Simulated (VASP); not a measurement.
All values below come from PBE GGA, VASP's PBE PAW potentials (set 64) (plane waves; VASP).

A VASP calculation is set up with these files.

### INCAR
```
ALGO = Normal
EDIFF = 1E-6
ENCUT = 575
GGA = PE
ISIF = 2
ISMEAR = 1
LASPH = T
LCHARG = F
LMAXMIX = 4
LREAL = F
LWAVE = F
NELM = 100
PREC = Accurate
SIGMA = 0.1
SYSTEM = Sn
```

### KPOINTS
```
Automatic mesh
0
Gamma
12 12 12
0 0 0
```

**POSCAR**
```
Sn
1
   -2.8635000000     2.8411840000     1.5992990000
    2.8635000000    -2.8411840000     1.5992990000
    2.8635000000     2.8411840000    -1.5992990000
Sn
2
Direct
  0.2500000000   0.7500000000   0.5000000000
 -0.0000000000   0.0056100000   0.0056100000
```

POTCAR, in this order: Sn_d (PBE.64 set). Program: vasp_std.

### Question
What will the output report for the number of irreducible k-points (NKPTS), number of bands (NBANDS), largest plane-wave count, number of space-group operations, FFT grid (NGX, NGY, NGZ)?

### Answer

```json
{
  "number of irreducible k-points (NKPTS)": "476",
  "number of bands (NBANDS)": "18",
  "largest_plane_wave_count": "1655",
  "number_of_space_group_operations": "4",
  "FFT grid (NGX, NGY, NGZ)": "36 × 36 × 36"
}
```

The crystal is β-Sn with a strained cell and one atom displaced from its ideal site, which lowers the space group from I4₁/amd to C2/m and so leaves fewer operations and more irreducible k-points than in ideal β-Sn. The cell was not relaxed at this level. The run is one of a series of settings (ENCUT = 575 against the base run), some of them coarse on purpose.
